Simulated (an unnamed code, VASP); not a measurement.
# Cross-check of PtSeS between VASP and the unnamed code, part 2 of 2

One calculation is typed for both programs; each brings its own data sets. How far apart do they land? The cell is taken from a series of runs on this material, whose earlier steps may have relaxed, scaled, displaced or heated it; both programs get it as it stands.

VASP 6.6.1 and the unnamed code.

So far: The starting structure; VASP: zone-centre phonons, PBEsol, pair 1.

## Step 3: unnamed code: zone-centre phonons, PBEsol, pair 1

Level of this step: the unnamed code beside VASP: Kohn-Sham DFT, plane waves, PBEsol (unnamed code).

The unnamed code runs on its PAW soft_1 files.

The same cell, functional and mesh now go to the unnamed code, which takes its cutoff from its data sets.

input.yaml reads:

```yaml
crystal:
  lattice:
    - [3.6159816608, 0.0, 0.0]
    - [-1.8079908304, 3.0689013383, 0.0]
    - [0.0, 0.0, 30.0]
  atoms:
    - { symbol: Pt, position: [0.0001767974, 0.0003535948, 0.3337655205] }
    - { symbol: S, position: [0.3355938356, 0.6711876711, 0.3741307966] }
    - { symbol: Se, position: [0.664229367, 0.3284587341, 0.2887703496] }
  periodic: [true, true, false]
kpoints:
  mp_grid: { grid: [9, 9, 1] }
hamiltonian:
  xc: pbesol
  pseudopotentials: { kind: paw, paw: { folder: soft_1 }, xc_functional: pbe }
scf:
  occupations: { method: fixed }
output:
  eigenvalues: true
phonons:
  method: dfpt
```

On the command line:

```bash
$ dft run input.yaml --threads 4 --pin off --max-ram 16384MiB --backend cpu --events-out ev --progress --plain --runs-dir out
```

Numbers of over 12 decimals in the logs are rounded to 6 here.

The program printed:

```text
zone centre: on kpoints.mp_grid the ground state, and the responses unless they are solved on pairs of k-points, stand on 25 of the mesh's 81 k-points, reduced under 2 symmetry operations, with k and −k counted as one. Each operation leaves every solved displacement unchanged or reverses it
Engine: dft, aarch64-unknown-linux-gnu
Pseudopotentials: kind: paw
Pseudopotential: Pt, paw, valence charge 18, recommended cutoff 420 eV (normal), soft_1/Pt.paw
Pseudopotential: S, paw, valence charge 6, recommended cutoff 420 eV (normal), soft_1/S.paw
Pseudopotential: Se, paw, valence charge 16, recommended cutoff 420 eV (normal), soft_1/Se.paw
Functional definition: PBEsol
  exchange = pbesol_x
  correlation = pbesol_c
Crystal: 3 atoms, lattice volume = 332.913 Å³
Basis set: ecut = 420 eV, 6433 PW (Γ), exchange–correlation on 60×60×432 points (8 copies of the dense FFT grid, shifted against one another)
Bands: 24, of which v1, the nominal top of the filled ones, is band 20 counted from 1 (19 counted from 0)
Symmetry: 2 space group operations
k-points: 25 of 81 (time reversal used)
Non-local potential: Pt, projectors of the file, l = 0: 3, l = 1: 2, l = 2: 2, l = 3: 1
Non-local potential: S, projectors of the file, l = 0: 2, l = 1: 2, l = 2: 1
Non-local potential: Se, projectors of the file, l = 0: 2, l = 1: 2, l = 2: 3, l = 3: 1
PAW form: soft (Blöchl's): semilocal exchange-correlation on the pseudo side does not see the compensation charge
PAW frozen core: Pt, regenerated for the run's functional, and the local potential with it (the file was generated under x = pbe(κ = 0.804, μ = 0.219515), c = pbe(β = 0.066725))
PAW frozen core: S, regenerated for the run's functional, and the local potential with it (the file was generated under x = pbe(κ = 0.804, μ = 0.219515), c = pbe(β = 0.066725))
PAW frozen core: Se, regenerated for the run's functional, and the local potential with it (the file was generated under x = pbe(κ = 0.804, μ = 0.219515), c = pbe(β = 0.066725))
PAW one-centre angular grid: Pt, 590 points (default); XC on 64 Gauss nodes
PAW one-centre angular grid: S, 110 points (default); XC on 64 Gauss nodes
PAW one-centre angular grid: Se, 590 points (default); XC on 64 Gauss nodes
Initial density: superposition of atomic densities (neutral atoms: chi_scale 0, normalization atom)
Initial wavefunctions: pseudopotential atomic-orbital guess
Functional: x = pbesol(κ = 0.804, μ = 0.123457), c = pbesol(β = 0.046)
SCF iter   1: F=—  HF=-18696.706263 eV  |F-HF|=—  |Δ(HF+E_count)|=         —  Δρ=3.79e-2  dr2=5.57e0  ethr=3.10e-3  ⟨swp⟩=7.2  Hψ=3246  notcnv=0  defer=50
preconditioner: auto → Resta (q_TF=auto, 1.917 Å⁻¹)  ε∞=2.1  [insulator: Δε(μ)=1.681 eV  Ē_g=9.168 eV  n_scr=18 (ndim 8)  ℏωp=9.5 eV  f_vac=0.787  ε∞_Penn≈2.1  vacuum switching on, ρ_ref=6.1e-3 e/Å³]
SCF iter   2: F=—  HF=-18696.280494 eV  |F-HF|=—  |Δ(HF+E_count)|=   4.26e-1  Δρ=2.31e-2  dr2=3.92e0  ethr=3.10e-3  ⟨swp⟩=4.8  Hψ=1819  notcnv=0  defer=50
SCF iter   3: F=—  HF=-18695.629989 eV  |F-HF|=—  |Δ(HF+E_count)|=   6.51e-1  Δρ=9.18e-3  dr2=4.06e-1  ethr=3.10e-3  ⟨swp⟩=4.0  Hψ=1375  notcnv=0  defer=50
SCF iter   4: F=—  HF=-18695.630967 eV  |F-HF|=—  |Δ(HF+E_count)|=   9.78e-4  Δρ=6.77e-3  dr2=4.47e-1  ethr=1.02e-3  ⟨swp⟩=4.5  Hψ=1361  notcnv=0  defer=50
SCF iter   5: F=—  HF=-18695.590714 eV  |F-HF|=—  |Δ(HF+E_count)|=   4.03e-2  Δρ=1.03e-3  dr2=1.12e-2  ethr=1.02e-3  ⟨swp⟩=2.8  Hψ=850  notcnv=0  defer=49
SCF iter   6: F=—  HF=-18695.589110 eV  |F-HF|=—  |Δ(HF+E_count)|=   1.60e-3  Δρ=4.03e-4  dr2=1.97e-3  ethr=2.79e-5  ⟨swp⟩=4.1  Hψ=1340  notcnv=0  defer=50
SCF iter   7: F=—  HF=-18695.589039 eV  |F-HF|=—  |Δ(HF+E_count)|=   7.14e-5  Δρ=9.16e-5  dr2=4.29e-5  ethr=4.93e-6  ⟨swp⟩=3.1  Hψ=1185  notcnv=0  defer=50
SCF iter   8: F=—  HF=-18695.589039 eV  |F-HF|=—  |Δ(HF+E_count)|=   2.52e-7  Δρ=4.44e-5  dr2=1.31e-5  ethr=1.07e-7  ⟨swp⟩=3.5  Hψ=1367  notcnv=0  defer=50
SCF iter   9: F=—  HF=-18695.589045 eV  |F-HF|=—  |Δ(HF+E_count)|=   5.96e-6  Δρ=1.84e-5  dr2=1.45e-6  ethr=3.28e-8  ⟨swp⟩=3.0  Hψ=1179  notcnv=0  defer=50
SCF iter  10: F=—  HF=-18695.589144 eV  |F-HF|=—  |Δ(HF+E_count)|=   9.89e-5  Δρ=3.15e-6  dr2=2.97e-8  ethr=3.62e-9  ⟨swp⟩=3.3  Hψ=1365  notcnv=0  defer=50
SCF iter  11: F=—  HF=-18695.589144 eV  |F-HF|=—  |Δ(HF+E_count)|=   2.02e-8  Δρ=8.59e-7  dr2=4.84e-9  ethr=7.42e-11  ⟨swp⟩=3.4  Hψ=1408  notcnv=0  defer=50
SCF iter  12: F=—  HF=-18695.589144 eV  |F-HF|=—  |Δ(HF+E_count)|=   4.45e-9  Δρ=1.31e-7  dr2=1.27e-10  ethr=1.21e-11  ⟨swp⟩=3.1  Hψ=1133  notcnv=0  defer=50
SCF iter  13: F=-18695.589144 eV  HF=-18695.589144 eV  |F-HF|=1.31e-10  |Δ(HF+E_count)|=  4.11e-10  Δρ=8.46e-8  dr2=7.75e-11  ethr=1.00e-12  ⟨swp⟩=25.0  Hψ=6582  notcnv=0
SCF 1 converged in 13 iterations: F = -18695.589144 eV  dr2 = 7.75e-11
  greatest PAW one-centre occupation: 1.000 electrons in one spin orbital (limit 2), on the Pt atom at site 0 (counted from 0), in its partial waves of l = 0
DFPT response loops at Γ: preconditioner auto → none (the input reference at scf.mixing.eps_inf says where Resta's filter doesn't serve); β = 0.50; Broyden in place of MSR1
SCF converged after 13 iterations
Free energy (F): -18695.589144 eV
Harris-Foulkes:  -18695.589144 eV  (|F-HF|=1.31e-10)
Internal energy: -18695.589144 eV  (E = F + TS)
E sigma→0 (E₀):  -18695.589144 eV
Fermi energy:    -5.944672 eV
--- Per-component energies (eV) ---
  E_band       = -1334.551092
  E_kinetic    = 812.268213
  E_local      = -87180.872869  (includes V_loc(G=0)·N_el)
  E_nonlocal   = -111.206159
  E_hartree    = 43054.057839
  E_xc         = -403.294721
  E_vxc        = -443.391831  (∫ρ·V_xc dr)
  E_paw        = -12024.506132  (= ΣΔE_a)
  E_vpaw       = -519.465462  (= ΣTr[D̂ρ^β])
  E_aug_tail   = 0.000751  (compensation charges beyond the density's cutoff)
  E_ewald      = 37156.606502
  E_core_change = 1.357432  (= ΣΔE_core)
  E_smearing   = -0.000000  (= −TS)
  E_closure    = 0.000000  (closes the sum)
  Σ components = -18695.589144   (vs F -18695.589144, Δ=0.00e0)
--- Band table (eV; the first three rows and the last of 25) ---
  k-point 0: bands = [... 16 lower, -7.2684, -6.6338, -6.1378, -5.9878, -2.7728, -2.7717, -1.1170, -0.3699]
  k-point 1: bands = [... 16 lower, -7.5957, -6.5644, -6.1051, -5.9483, -3.5701, -2.9885, -0.7718, 0.0021]
  k-point 2: bands = [... 16 lower, -8.1240, -6.4767, -6.2722, -6.0576, -4.4041, -3.2442, -0.1126, 0.2224]
  k-point 24: bands = [... 16 lower, -8.2539, -7.6712, -7.2639, -6.1802, -4.3263, -3.6038, 0.5392, 1.0739]
--- Phonons (Γ-DFPT): 9 representative perturbations + reference, on 25 of 81 k-points (Σ response iterations 43) ---
  k mesh reduced under 2 symmetry operations, with k and −k counted as one. Each operation leaves every solved displacement unchanged or reverses it
  ASR residual: 2.902e-4 → 0.000e0 eV/Å²; symmetrization residual: 8.213e-6 eV/Å²
  ASR residual per site (eV/Å²): 2.90e-4 1.68e-4 9.61e-6
  Γ frequencies (cm⁻¹): 0.00 0.00 0.00 208.86 210.59 224.65 298.07 304.08 323.20
  non-analytic LO–TO correction: not included (Born effective charges unavailable; polar crystals: no LO–TO splitting at Γ)
```

Wall time 65 s (4 threads of Arm Neoverse V2, shared host); peak memory 1.3 GiB.

The column dr2 measures how far the density is from self-consistency, as an energy; F and HF (Harris–Foulkes) agree once it is small.

## Step 4: Comparison

Known differences besides the potentials themselves: fixed occupations in the unnamed code, narrow Gaussian smearing in VASP; the unnamed code cuts the interaction across the vacuum, VASP repeats the sheet without a dipole correction; the data sets hold 40 valence electrons in the unnamed code (on its PAW soft_1 files) and 22 in VASP; the cutoff is 420 eV in the unnamed code and 500 eV in VASP; the unnamed code makes its cores anew for this functional, VASP keeps those of its PBE data sets. Total energies have different zeros and are not compared.

Both answers:

```csv
quantity,unnamed code,VASP,difference
optical mode 1 (cm⁻¹),208.9,209.4,-0.27 %
optical mode 2 (cm⁻¹),210.6,211.1,-0.24 %
optical mode 3 (cm⁻¹),224.7,225.7,-0.48 %
optical mode 4 (cm⁻¹),298.1,298.0,+0.02 %
optical mode 5 (cm⁻¹),304.1,304.0,+0.01 %
optical mode 6 (cm⁻¹),323.2,323.5,-0.09 %
```

Modes are paired by rising frequency, not by their patterns, so a pair may set unlike modes beside each other; they are those without the splitting of longitudinal modes. Where the cell holds vacuum, a pressure given here is an average over it and none of the material.

## Step 5: VASP: zone-centre phonons, PBEsol, pair 2

Second derivatives magnify differences that forces hide, and they need a tight electronic threshold.

INCAR reads:

```
SYSTEM = PtSeS
PREC = Accurate
ENCUT = 500
EDIFF = 1E-08
NELM = 120
ISMEAR = 0
SIGMA = 0.01
LREAL = .FALSE.
ALGO = Normal
GGA = PS
NBANDS = 17
LASPH = .TRUE.
LORBIT = 11
LWAVE = .FALSE.
LCHARG = .FALSE.
ISIF = 2
IBRION = 8
GGA_COMPAT = .FALSE.
EFERMI = MIDGAP
NELMDL = -8
KPAR = 2
```

POSCAR reads:

```
PtSeS
1.0
    3.5798218442      0.0000000000      0.0000000000
   -1.7899109221      3.1315319779      0.0000000000
    0.0000000000      0.0000000000     30.0000000000
Pt S Se
1 1 1
Direct
    0.9999076232      0.9998152464      0.3337363109
    0.3322644500      0.6645288999      0.3737821846
    0.6678279268      0.3356558536      0.2891481712
```

KPOINTS reads:

```
Automatic mesh
0
Gamma
9 9 1
0 0 0
```

PAW data sets: Pt, S and Se (PBE family, release 64).

On the command line:

```bash
$ mpirun -np 2 vasp_std
```

The program printed:

```text
[banner, memory and clock lines left out]
running    2 mpi-ranks, on    1 nodes
[...]
[... a notice as in an earlier step ...]

 LDA part: xc-table for (Slater+PW92), standard interpolation
 POSCAR, INCAR and KPOINTS ok, starting setup
[...]
entering main loop
       N       E                     dE             d eps       ncg     rms          rms(c)
DAV:   1     0.174579622086E+03    0.17458E+03   -0.66657E+03   850   0.874E+02
DAV:   2     0.202560061714E+01   -0.17255E+03   -0.16327E+03  1435   0.160E+02
DAV:   3    -0.171353340895E+02   -0.19161E+02   -0.19065E+02  1079   0.697E+01
DAV:   4    -0.174625881090E+02   -0.32725E+00   -0.32666E+00  1216   0.108E+01
[...]
DAV:  30    -0.163048394157E+02   -0.10136E-07    0.36766E-10   989   0.229E-05    0.139E-05
DAV:  31    -0.163048394345E+02   -0.18798E-07    0.29829E-10   815   0.269E-05    0.837E-06
DAV:  32    -0.163048394386E+02   -0.40525E-08    0.36523E-10   942   0.167E-05
   1 F= -.16304839E+02 E0= -.16304839E+02  d E =0.000000E+00
[...]
RMM:   9    -0.741541866961E-01    0.89548E-07   -0.94847E-10  1568   0.129E-04    0.370E-05
RMM:  10    -0.741541391449E-01    0.47551E-07    0.23127E-08  1531   0.671E-05    0.133E-05
RMM:  11    -0.741541456593E-01   -0.65143E-08    0.11283E-08  1575   0.365E-05    0.477E-06
 first order change of Fermi-energy   0.58369E+00
 force on displaced ion       3 direction 2 :  -0.000  -9.598   0.029
 Linear response progress:
  Degree of freedom:   9/  9
       N       E                     dE             d eps       ncg     rms          rms(c)
RMM:   1    -0.118617765902E+00   -0.11862E+00    0.53599E-02  1968   0.145E+00
RMM:   2    -0.117895520376E+00    0.72225E-03   -0.21406E-03  1367   0.251E-01    0.184E-01
RMM:   3    -0.117685292378E+00    0.21023E-03   -0.19478E-04  1543   0.684E-02    0.114E-01
RMM:   4    -0.117631613863E+00    0.53679E-04   -0.17236E-04  1550   0.605E-02    0.395E-02
[...]
RMM:  15    -0.117638667165E+00   -0.39546E-07   -0.17705E-07  1650   0.925E-05    0.111E-05
RMM:  16    -0.117638703583E+00   -0.36418E-07   -0.16669E-07  1645   0.663E-05    0.499E-06
RMM:  17    -0.117638712949E+00   -0.93662E-08   -0.71801E-08  1614   0.376E-05    0.422E-06
 first order change of Fermi-energy  -0.32706E+00
 force on displaced ion       3 direction 3 :  -0.000   0.026 -10.973
 Linear response finished
```

From OUTCAR (step 5):

```text
  Total        0.5172124      0.1148253     -0.0279994      0.0000000      0.0000342      0.0000000
  in kB        2.4639959      0.5470266     -0.1333888      0.0000000      0.0001630      0.0000000
  external PRESSURE =       0.9592113 kB  Pullay stress =       0.0000000 kB

 POSITION                                       TOTAL-FORCE (eV/Angst)
 -----------------------------------------------------------------------------------
      1.78991      3.13095     10.01209         0.000000     -0.000131      0.024439
      0.00000      2.08099     11.21347        -0.000000      0.000117     -0.015197
      1.78991      1.05112      8.67445         0.000000      0.000013     -0.009242
 -----------------------------------------------------------------------------------
    total drift:                               -0.000000      0.000073     -0.000098

[... 1 part as in an earlier step ...]

[... 1 further part left out ...]
```

## Step 6: unnamed code: zone-centre phonons, PBEsol, pair 2

The same cell, functional and mesh now go to the unnamed code, which takes its cutoff from its data sets.

The cell is taken from a series of runs on this material, whose earlier steps may have relaxed, scaled, displaced or heated it; both programs get it as it stands.

input.yaml, the sections that differ from step 3:

```yaml
crystal:
  lattice:
    - [3.5798218442, 0.0, 0.0]
    - [-1.7899109221, 3.1315319779, 0.0]
    - [0.0, 0.0, 30.0]
  atoms:
    - { symbol: Pt, position: [-9.23768e-05, -0.0001847536, 0.3337363109] }
    - { symbol: S, position: [0.33226445, 0.6645288999, 0.3737821846] }
    - { symbol: Se, position: [0.6678279268, 0.3356558536, 0.2891481712] }
  periodic: [true, true, false]
# kpoints, hamiltonian, scf, output, phonons: as in step 3
```

On the command line:

```bash
$ dft run input.yaml --threads 4 --pin off --max-ram 16384MiB --backend cpu --events-out ev --progress --plain --runs-dir out
```

The program printed:

```text
[...]
Crystal: 3 atoms, lattice volume = 336.310 Å³
Basis set: ecut = 420 eV, 6499 PW (Γ), exchange–correlation on 60×60×432 points (8 copies of the dense FFT grid, shifted against one another)
Bands: 24, of which v1, the nominal top of the filled ones, is band 20 counted from 1 (19 counted from 0)
Symmetry: 2 space group operations
k-points: 25 of 81 (time reversal used)
[...]
k-point 2: bands = [... 16 lower, -8.1739, -6.4898, -6.2189, -6.1089, -4.4505, -3.2444, -0.1498, 0.2213]
  k-point 24: bands = [... 16 lower, -8.1647, -7.7097, -7.2747, -6.1750, -4.3521, -3.5463, 0.4164, 1.0400]
[...]
ASR residual: 2.977e-5 → 0.000e0 eV/Å²; symmetrization residual: 1.402e-5 eV/Å²
  ASR residual per site (eV/Å²): 2.98e-5 1.62e-5 1.12e-5
  Γ frequencies (cm⁻¹): 0.00 0.00 0.00 208.92 209.84 224.43 296.70 299.81 321.59
[...]
[key lines of the parts left out:]
SCF converged after 14 iterations
Free energy (F): -18695.597607 eV
Fermi energy:    -5.956773 eV
```

Wall time 62 s (4 threads of Arm Neoverse V2, shared host); peak memory 1.3 GiB.

## Step 7: Differences

What differs besides the data sets and the points named for the pairs above, as far as they apply: the data sets hold 40 valence electrons in the unnamed code (on its PAW soft_1 files) and 22 in VASP. Total energies have different zeros and are not compared.

Compared:

```csv
quantity,unnamed code,VASP,difference
optical mode 1 (cm⁻¹),208.9,209.5,-0.28 %
optical mode 2 (cm⁻¹),209.8,210.4,-0.27 %
optical mode 3 (cm⁻¹),224.4,225.5,-0.46 %
optical mode 4 (cm⁻¹),296.7,296.7,+0.00 %
optical mode 5 (cm⁻¹),299.8,299.8,+0.01 %
optical mode 6 (cm⁻¹),321.6,321.9,-0.10 %
```

Modes are paired by rising frequency, not by their patterns, so a pair may set unlike modes beside each other; they are those without the splitting of longitudinal modes. Where the cell holds vacuum, a pressure given here is an average over it and none of the material.

## Step 8: Results

| Quantity | Value |
| --- | --- |
| r.m.s. difference of the optical zone-centre modes, each program's sorted by frequency (zone-centre phonons, PBEsol, pair 1) | 0.55 cm⁻¹ |
| r.m.s. difference of the optical zone-centre modes, each program's sorted by frequency (zone-centre phonons, PBEsol, pair 2) | 0.55 cm⁻¹ |

In words: The r.m.s. difference of the optical zone-centre modes, each program's sorted by frequency is 0.55 cm⁻¹ (zone-centre phonons, PBEsol, pair 1). The data sets hold unlike numbers of valence electrons (40 in the unnamed code and 22 in VASP), so part of the differences may come from the potentials. Such differences can come from data sets, numerical settings and the points named under the comparisons, not from the functional's error against experiment.

[Lines on the potential files, build, host, timing and source positions are cut from VASP's logs without a mark.]

[Logs are printed without paths, hosts, clocks, repeated set-up lines and the standing remarks that a program may print on its own settings, such as how far it seeks lower states.]

[Hosts, paths, dates, database ids (printed as entryN), source tags and the programs' standing remarks are cut or masked in the printed files.]

[VASP runs that did not converge can be left out without a line of their own.]
